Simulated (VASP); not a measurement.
Level of theory: PBE GGA, VASP's PBE PAW potentials (set 64) (plane waves; VASP).

VASP input:

File POSCAR:
```
Ag, (111) planes slid
1
    2.8920670000     0.0000000000     0.0000000000
   -1.4460330000     2.5046030000     0.0000000000
   -1.0845250000    -0.6261510000    21.2522630000
Ag
9
Direct
  0.0000500000   0.0000250000   0.0001000000
  0.7222720000   0.3611360000   0.1112110000
  0.4444940000   0.7222470000   0.2223220000
  0.1667170000   0.0833580000   0.3334330000
  0.8889390000   0.4444690000   0.4445440000
  0.6111610000   0.8055810000   0.5556560000
  0.3333830000   0.1666920000   0.6667670000
  0.0556060000   0.5278030000   0.7778780000
  0.7778280000   0.8889140000   0.8889890000
```

File KPOINTS:
```
Automatic
0
Gamma
 14 14 2
0 0 0
```

### INCAR
```
ALGO  =  Normal
EDIFF  =  1E-6
ENCUT  =  400
GGA  =  PE
ISMEAR  =  1
LASPH  =  .True.
LCHARG  =  .False.
LMAXMIX  =  4
LORBIT  =  11
LREAL  =  Auto
LVHAR  =  .True.
LWAVE  =  .False.
NELM  =  100
NELMIN  =  4
PREC  =  Normal
SIGMA  =  0.1
SYMPREC  =  1E-4
SYSTEM  =  Ag, (111) planes slid
```

POTCAR, in this order: Ag (PBE.64 set). Program: vasp_std. Read from the step before: WAVECAR.

Output of the run:

File OSZICAR:
```
       N       E                     dE             d eps       ncg     rms          rms(c)
DAV:   1    -0.238487162674E+02   -0.23849E+02   -0.37393E-04 16037   0.225E-01    0.283E-02
DAV:   2    -0.238489572774E+02   -0.24101E-03   -0.36395E-03 17771   0.702E-01    0.656E-02
DAV:   3    -0.238486534834E+02    0.30379E-03   -0.17518E-03 18204   0.485E-01    0.296E-03
DAV:   4    -0.238486538013E+02   -0.31791E-06   -0.41893E-06 12050   0.992E-03
   1 F= -.23848654E+02 E0= -.23848932E+02  d E =0.834369E-03
```

**OUTCAR**
```
------------------------ aborting loop because EDIFF is reached ----------------------------------------
  FORCE on cell =-STRESS in cart. coord.  units (eV):
  Direction    XX          YY          ZZ          XY          YZ          ZX
  --------------------------------------------------------------------------------------
  Total        3.8228471      3.5557962      8.9490442      0.2312722      0.5869269      1.0165918
  in kB       39.7873563     37.0079492     93.1396945      2.4070302      6.1086072     10.5804646
  external PRESSURE =      56.6450000 kB  Pullay stress =       0.0000000 kB
  volume of cell :      153.94
      direct lattice vectors                 reciprocal lattice vectors
     2.892067000  0.000000000  0.000000000     0.345773455  0.199632368  0.023526905
    -1.446033000  2.504603000  0.000000000     0.000000000  0.399264874  0.011763458
    -1.084525000 -0.626151000 21.252263000     0.000000000  0.000000000  0.047053813
 POSITION                                       TOTAL-FORCE (eV/Angst)
 -----------------------------------------------------------------------------------
      0.00000     -0.00000      0.00213         0.477212      0.275518      2.328349
      1.44603      0.83487      2.36349        -0.000054     -0.000031      0.042603
     -0.00000      1.66973      4.72485         0.001135      0.000655      0.013092
      0.00000     -0.00000      7.08621         0.001771      0.001023      0.001924
      1.44604      0.83487      9.44757        -0.000000      0.000000      0.000000
     -0.00000      1.66974     11.80895        -0.001771     -0.001023     -0.001924
     -0.00000      0.00000     14.17031        -0.001135     -0.000655     -0.013092
     -1.44603      0.83487     16.53167         0.000054      0.000031     -0.042603
      0.00000      1.66974     18.89303        -0.477212     -0.275518     -2.328349
 -----------------------------------------------------------------------------------
    total drift:                                0.000439      0.000253      0.002633
  FREE ENERGIE OF THE ION-ELECTRON SYSTEM (eV)
  ---------------------------------------------------
  free  energy   TOTEN  =       -23.8486538013 eV

  energy  without entropy=      -23.8494881702  energy(sigma->0) =      -23.84893192

 total charge

# of ion       s       p       d       tot
------------------------------------------
    1        0.441   0.314   9.181   9.936
    2        0.423   0.296   9.159   9.878
    3        0.421   0.296   9.159   9.876
    4        0.421   0.297   9.159   9.877
    5        0.421   0.297   9.158   9.876
    6        0.421   0.297   9.159   9.877
    7        0.421   0.296   9.159   9.876
    8        0.423   0.296   9.159   9.878
    9        0.441   0.314   9.181   9.936
--------------------------------------------------
tot          3.832   2.704  82.474  89.010
```
(Selected blocks of OUTCAR.)

### OUTCAR
```
 val. band max:        8.4006525894   @ k =   0.3571   0.1429   0.5000

 cond. band min:       8.4082838856   @ k =  -0.2857   0.4286   0.5000


 Fermi energy:         8.4014251644

 k-point     1 :       0.0000    0.0000    0.0000
  band No.  band energies     occupation
      1       0.6454      2.00000
      2       1.0135      2.00000
      3       1.0405      2.00000
      4       1.8002      2.00000
      5       1.8735      2.00000
      6       1.9814      2.00000
      7       2.0557      2.00000
      8       2.0788      2.00000
      9       2.3776      2.00000
     10       2.6877      2.00000
     11       3.5249      2.00000
     12       3.5566      2.00000
     13       3.5722      2.00000
     14       3.5770      2.00000
     15       3.5894      2.00000
     16       3.5947      2.00000
     17       3.6060      2.00000
     18       3.6147      2.00000
     19       3.6186      2.00000
     20       3.6379      2.00000
     21       3.6438      2.00000
     22       3.6476      2.00000
     23       3.6684      2.00000
     24       3.7265      2.00000
     25       3.7337      2.00000
     26       3.7470      2.00000
     27       3.7594      2.00000
     28       3.7699      2.00000
     29       3.7740      2.00000
     30       3.7754      2.00000
     31       3.8663      2.00000
     32       3.8894      2.00000
     33       4.2246      2.00000
     34       4.4696      2.00000
     35       4.6007      2.00000
     36       4.6026      2.00000
     37       4.6046      2.00000
     38       4.6053      2.00000
     39       4.6153      2.00000
     40       4.6296      2.00000
     41       4.8183      2.00000
     42       4.8396      2.00000
     43       4.8552      2.00000
     44       4.9017      2.00000
     45       5.0451      2.00000
     46       5.1715      2.00000
     47       5.2311      2.00000
     48       5.2487      2.00000
     49       5.2663      2.00000
     50       5.2836      2.00000
     51       5.4299      2.00000
...
```

The cell is a supercell, built from Ag (fcc).
